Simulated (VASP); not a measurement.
OSZICAR of a VASP run on NbC (rock salt):

**OSZICAR**
```
       N       E                     dE             d eps       ncg     rms          rms(c)
DAV:   1     0.148299870452E+03    0.14830E+03   -0.92492E+03  2512   0.142E+03
DAV:   2    -0.149003168938E+02   -0.16320E+03   -0.15629E+03  2856   0.489E+02
DAV:   3    -0.238818581520E+02   -0.89815E+01   -0.85559E+01  3668   0.929E+01
DAV:   4    -0.244082646363E+02   -0.52641E+00   -0.52399E+00  3772   0.227E+01
DAV:   5    -0.244328294051E+02   -0.24565E-01   -0.24543E-01  3872   0.395E+00    0.128E+01
DAV:   6    -0.207003208092E+02    0.37325E+01   -0.20993E+01  3860   0.391E+01    0.395E+00
DAV:   7    -0.205225751096E+02    0.17775E+00   -0.99730E-01  3640   0.103E+01    0.218E+00
DAV:   8    -0.205171896015E+02    0.53855E-02   -0.13055E-01  3408   0.390E+00    0.650E-01
DAV:   9    -0.205145674762E+02    0.26221E-02   -0.21143E-02  3468   0.126E+00    0.312E-01
DAV:  10    -0.205149254109E+02   -0.35793E-03   -0.13937E-03  3916   0.446E-01    0.115E-01
DAV:  11    -0.205148416302E+02    0.83781E-04   -0.52150E-04  3136   0.168E-01    0.245E-02
DAV:  12    -0.205148414984E+02    0.13181E-06   -0.38183E-05  3744   0.894E-02    0.869E-03
DAV:  13    -0.205148412135E+02    0.28493E-06   -0.96838E-07  3864   0.935E-03    0.582E-03
DAV:  14    -0.205148411672E+02    0.46265E-07   -0.69034E-07  3756   0.138E-02
   1 F= -.20514841E+02 E0= -.20514579E+02  d E =-.786131E-03
```

Problem. Which electronic solver shows in the log?

Solution. It is blocked Davidson (ALGO = Normal, or the opening steps of other solvers). The INCAR had ALGO = Normal.

Problem. Can the final energy be trusted as converged?

Solution. The run converged. It stopped with EDIFF = 1E-7, NELM = 100 (PW91 GGA, plane waves, VASP's PBE PAW potentials (set 64)).

The compound is NbC in the rock salt structure. This cell is one point of a volume scan, at 1.03 of the reference volume. The electron count is odd and the run is not spin-polarised, which forces a metal.
